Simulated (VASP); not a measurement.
Calculation: MS2 meta-GGA, VASP's PBE PAW potentials (set 64) (plane waves; VASP).

VASP ran on this input.

### KPOINTS_OPT
```
k-points along high-symmetry lines
6
Line-mode
Reciprocal
  0.000000   0.000000   0.000000 ! GAMMA
  0.500000  -0.000000   0.000000 ! M

  0.500000  -0.000000   0.000000 ! M
  0.333333   0.333333   0.000000 ! K

  0.333333   0.333333   0.000000 ! K
  0.000000   0.000000   0.000000 ! GAMMA

  0.000000   0.000000   0.000000 ! GAMMA
  0.000000   0.000000   0.500000 ! A

  0.000000   0.000000   0.500000 ! A
  0.500000  -0.000000   0.500000 ! L

  0.500000  -0.000000   0.500000 ! L
  0.333333   0.333333   0.500000 ! H

  0.333333   0.333333   0.500000 ! H
  0.000000   0.000000   0.500000 ! A

  0.500000  -0.000000   0.500000 ! L
  0.500000  -0.000000   0.000000 ! M

  0.333333   0.333333   0.500000 ! H
  0.333333   0.333333   0.000000 ! K
```

### POSCAR
```
TiSe2
12.9207450
  0.1368456119  -0.2370235580   0.0000000000
  0.1368456119   0.2370235580   0.0000000000
  0.0000000000   0.0000000000   0.4999999832
Ti Se
1 2
Cart
  0.0000000000   0.0000000000   0.0000000000
  0.1368456119   0.0790080107   0.1185361037
  0.1368456119  -0.0790080107   0.3814638795
```

### KPOINTS
```
Automatic mesh
0
gamma
  11 11 6
```

**INCAR**
```
NEDOS  =  601
ALGO  =  Normal
PREC  =  Accurate
EDIFF  =  1E-7
NELM  =  100   ! most electronic steps
LREAL  =  .False.   ! projection in real space or not
LWAVE  =  .False.
ISMEAR  =  -5   ! tetrahedra, Bloechl
SYSTEM  =  TiSe2
METAGGA  =  MS2
LCHARG  =  .False.
LMAXMIX  =  4   ! l cut-off of mixed one-centre charges
ISIF  =  2   ! forces and stress, cell fixed
LASPH  =  .True.   ! aspherical one-centre terms
LMIXTAU  =  .True.
ENCUT  =  520   ! plane-wave cut-off (eV)
LEFG  =  .True.
LORBIT  =  11
```

POTCAR, in this order: Ti_sv Se (PBE.64 set). Program: vasp_std.

The run wrote:

### OUTCAR
```
 ion  position               nearest neighbor table
   1  0.000  0.000  0.000-   2 2.55   3 2.55   3 2.55   2 2.55   3 2.55   2 2.55
   2  0.333  0.667  0.237-   1 2.55   1 2.55   1 2.55
   3  0.667  0.333  0.763-   1 2.55   1 2.55   1 2.55
  LATTYP: Found a hexagonal cell.
 ALAT       =     3.5362945714
 C/A-ratio  =     1.8268761702
 Subroutine PRICEL returns:
 Original cell was already a primitive cell.
 Subroutine GETGRP returns: Found 12 space group operations
The static configuration has the point symmetry D_3d.
The dynamic configuration has the point symmetry D_3d.
 Subroutine INISYM returns: Found 12 space group operations
 Subroutine IBZKPT returns following result:
 Found     84 irreducible k-points:

 Following reciprocal coordinates:
            Coordinates               Weight
  0.000000  0.000000  0.000000      1.000000
  0.090909  0.000000  0.000000      6.000000
  0.181818  0.000000  0.000000      6.000000
  0.272727  0.000000  0.000000      6.000000
  0.363636  0.000000  0.000000      6.000000
  0.454545 -0.000000  0.000000      6.000000
  0.090909  0.090909  0.000000      6.000000
  0.181818  0.090909  0.000000     12.000000
  0.272727  0.090909  0.000000     12.000000
  0.363636  0.090909  0.000000     12.000000
  0.454545  0.090909  0.000000      6.000000
  0.181818  0.181818  0.000000      6.000000
  0.272727  0.181818  0.000000     12.000000
  0.363636  0.181818  0.000000     12.000000
  0.272727  0.272727  0.000000      6.000000
  0.363636  0.272727  0.000000      6.000000
  0.000000  0.000000  0.166667      2.000000
  0.090909  0.000000  0.166667      6.000000
  0.000000  0.090909  0.166667      6.000000
  0.181818  0.000000  0.166667      6.000000
  0.000000  0.181818  0.166667      6.000000
  0.272727  0.000000  0.166667      6.000000
  0.000000  0.272727  0.166667      6.000000
  0.363636  0.000000  0.166667      6.000000
  0.000000  0.363636  0.166667      6.000000
  0.454545 -0.000000  0.166667      6.000000
 -0.000000  0.454545  0.166667      6.000000
  0.090909  0.090909  0.166667     12.000000
  0.181818  0.090909  0.166667     12.000000
 -0.090909  0.272727  0.166667     12.000000
  0.272727  0.090909  0.166667     12.000000
 -0.090909  0.363636  0.166667     12.000000
  0.363636  0.090909  0.166667     12.000000
 -0.090909  0.454545  0.166667     12.000000
  0.454545  0.090909  0.166667     12.000000
  0.181818  0.181818  0.166667     12.000000
  0.272727  0.181818  0.166667     12.000000
 -0.181818  0.454545  0.166667     12.000000
  0.363636  0.181818  0.166667     12.000000
 -0.181818 -0.454545  0.166667     12.000000
   k-points           NKPTS =     84   k-points in BZ     NKDIM =     84   number of bands    NBANDS=     16
   number of dos      NEDOS =    601   number of ions     NIONS =      3
   total plane-waves  NPLWV =  37632
   dimension x,y,z NGX =    28 NGY =   28 NGZ =   48
   dimension x,y,z NGXF=    56 NGYF=   56 NGZF=   96
   ions per type =               1   2
   PREC   = accura    normal or accurate (medium, high low for compatibility)
   ISTART =      0    job   : 0-new  1-cont  2-samecut
   ICHARG =      2    charge: 1-file 2-atom 10-const
   ISPIN  =      1    spin polarized calculation?
   LNONCOLLINEAR =      F non collinear calculations
   LSORBIT =      F    spin-orbit coupling
   INIWAV =      1    electr: 0-lowe 1-rand  2-diag
   ENCUT  =  520.0 eV  38.22 Ry    6.18 a.u.   6.58  6.58 12.01*2*pi/ulx,y,z
   NELM   =    100;   NELMIN=  2; NELMDL= -5     # of ELM steps
   EDIFF  = 0.1E-06   stopping-criterion for ELM
   LREAL  =      F    real-space projection
...
```

OSZICAR:
```
       N       E                     dE             d eps       ncg     rms          rms(c)
DAV:   1     0.168580652689E+03    0.16858E+03   -0.10820E+04  2688   0.136E+03
DAV:   2    -0.236644203124E+02   -0.19225E+03   -0.19062E+03  2920   0.354E+02
DAV:   3    -0.428015230675E+02   -0.19137E+02   -0.19027E+02  4584   0.100E+02
DAV:   4    -0.432420313649E+02   -0.44051E+00   -0.44012E+00  3336   0.162E+01
DAV:   5    -0.432676918239E+02   -0.25660E-01   -0.25655E-01  4472   0.300E+00    0.144E+01
DAV:   6    -0.375072222440E+02    0.57605E+01   -0.44761E+01  3560   0.669E+01    0.711E+00
DAV:   7    -0.262390468914E+02    0.11268E+02   -0.29886E+01  3232   0.381E+01    0.508E+00
DAV:   8    -0.252797288777E+02    0.95932E+00   -0.86656E+00  3344   0.199E+01    0.311E+00
DAV:   9    -0.249678790383E+02    0.31185E+00   -0.72162E-01  2920   0.845E+00    0.235E+00
DAV:  10    -0.254387184597E+02   -0.47084E+00   -0.11163E+00  5232   0.744E+00    0.339E+00
DAV:  11    -0.250569631426E+02    0.38176E+00   -0.12175E-01  2696   0.337E+00    0.204E+00
DAV:  12    -0.249769063632E+02    0.80057E-01   -0.18175E+00  3560   0.920E+00    0.931E-01
DAV:  13    -0.250047216634E+02   -0.27815E-01   -0.15118E-01  3696   0.306E+00    0.135E+00
DAV:  14    -0.250047906415E+02   -0.68978E-04   -0.50555E-03  3560   0.411E-01    0.139E+00
DAV:  15    -0.250040394008E+02    0.75124E-03   -0.18979E-04  3456   0.128E-01    0.138E+00
DAV:  16    -0.249933467210E+02    0.10693E-01   -0.64211E-03  4352   0.596E-01    0.140E+00
DAV:  17    -0.249977089235E+02   -0.43622E-02   -0.58267E-03  2688   0.107E+00    0.159E+00
DAV:  18    -0.249910896596E+02    0.66193E-02   -0.25823E-02  3440   0.139E+00    0.155E+00
DAV:  19    -0.249562152013E+02    0.34874E-01   -0.73549E-02  3664   0.149E+00    0.109E+00
DAV:  20    -0.249830832625E+02   -0.26868E-01   -0.17046E-02  2688   0.166E+00    0.586E-01
DAV:  21    -0.249878853164E+02   -0.48021E-02   -0.14071E-02  4208   0.101E+00    0.412E-01
DAV:  22    -0.249891668036E+02   -0.12815E-02   -0.69759E-03  4480   0.501E-01    0.217E-01
DAV:  23    -0.249895836331E+02   -0.41683E-03   -0.35941E-03  3184   0.556E-01    0.710E-02
DAV:  24    -0.249897538523E+02   -0.17022E-03   -0.48222E-04  3968   0.170E-01    0.562E-02
DAV:  25    -0.249897471067E+02    0.67456E-05   -0.20176E-05  3648   0.356E-02    0.425E-02
DAV:  26    -0.249897695968E+02   -0.22490E-04   -0.43317E-05  3080   0.683E-02    0.310E-02
DAV:  27    -0.249897977717E+02   -0.28175E-04   -0.64009E-05  2688   0.940E-02    0.685E-02
DAV:  28    -0.249898388440E+02   -0.41072E-04   -0.62692E-05  3440   0.736E-02    0.383E-02
DAV:  29    -0.249898550893E+02   -0.16245E-04   -0.19693E-05  3576   0.410E-02    0.228E-02
DAV:  30    -0.249898600720E+02   -0.49827E-05   -0.37643E-06  3896   0.182E-02    0.140E-02
DAV:  31    -0.249898628100E+02   -0.27379E-05   -0.46928E-07  2608   0.706E-03    0.111E-02
DAV:  32    -0.249898646889E+02   -0.18789E-05   -0.74998E-07  2976   0.106E-02    0.648E-03
DAV:  33    -0.249898674689E+02   -0.27800E-05   -0.30704E-07  2256   0.453E-03    0.470E-03
DAV:  34    -0.249898694268E+02   -0.19578E-05   -0.33697E-07  2096   0.608E-03    0.195E-03
DAV:  35    -0.249898701970E+02   -0.77024E-06   -0.60441E-08  1360   0.293E-03    0.864E-04
DAV:  36    -0.249898699913E+02    0.20568E-06   -0.23156E-08  1344   0.197E-03    0.314E-04
DAV:  37    -0.249898702266E+02   -0.23522E-06   -0.85440E-09  1344   0.116E-03    0.121E-04
DAV:  38    -0.249898702447E+02   -0.18124E-07   -0.28408E-09  1344   0.629E-04
   1 F= -.24989870E+02 E0= -.24989870E+02  d E =0.000000E+00
       N       E                     dE             ncg
```

**OUTCAR**
```
------------------------ aborting loop because EDIFF is reached ----------------------------------------
  FORCE on cell =-STRESS in cart. coord.  units (eV):
  Direction    XX          YY          ZZ          XY          YZ          ZX
  --------------------------------------------------------------------------------------
  Total        0.1249103      0.1249103     -0.1245993      0.0000000     -0.0000000      0.0000000
  in kB        2.8603794      2.8603795     -2.8532592      0.0000000     -0.0000000      0.0000000
  external PRESSURE =       0.9558332 kB  Pullay stress =       0.0000000 kB
  volume of cell :       69.97
      direct lattice vectors                 reciprocal lattice vectors
     1.768147255 -3.062520952  0.000000000     0.282781877 -0.163264189  0.000000000
     1.768147255  3.062520952  0.000000000     0.282781877  0.163264189  0.000000000
     0.000000000  0.000000000  6.460372283     0.000000000  0.000000000  0.154789841
 POSITION                                       TOTAL-FORCE (eV/Angst)
 -----------------------------------------------------------------------------------
      0.00000      0.00000      0.00000        -0.000000     -0.000000     -0.000000
      1.76815      1.02084      1.53157        -0.000000     -0.000000     -0.027567
      1.76815     -1.02084      4.92880         0.000000      0.000000      0.027567
 -----------------------------------------------------------------------------------
    total drift:                               -0.000000      0.000000      0.000000
  FREE ENERGIE OF THE ION-ELECTRON SYSTEM (eV)
  ---------------------------------------------------
  free  energy   TOTEN  =       -24.9898702447 eV

  energy  without entropy=      -24.9898702447  energy(sigma->0) =      -24.98987024

 total charge

# of ion       s       p       d       tot
------------------------------------------
    1        2.183   6.177   1.737  10.097
    2        1.470   2.408   0.034   3.912
    3        1.470   2.408   0.034   3.912
--------------------------------------------------
tot          5.123  10.993   1.804  17.920

 Electric field gradients after diagonalization (V/A^2)
 (convention: |V_zz| > |V_xx| > |V_yy|)
----------------------------------------------------------------------
 ion       V_xx      V_yy      V_zz     asymmetry (V_yy - V_xx)/ V_zz
----------------------------------------------------------------------
   1      11.447    11.444   -22.890       0.000
   2      22.188    22.187   -44.375       0.000
   3      22.188    22.187   -44.375       0.000
```
(Selected blocks of OUTCAR.)

For a metal the tetrahedron method with Blöchl corrections gives inexact stress and forces.

The compound is TiSe2 in the 1T layered structure. It was relaxed first, which changed the volume by +7 %.
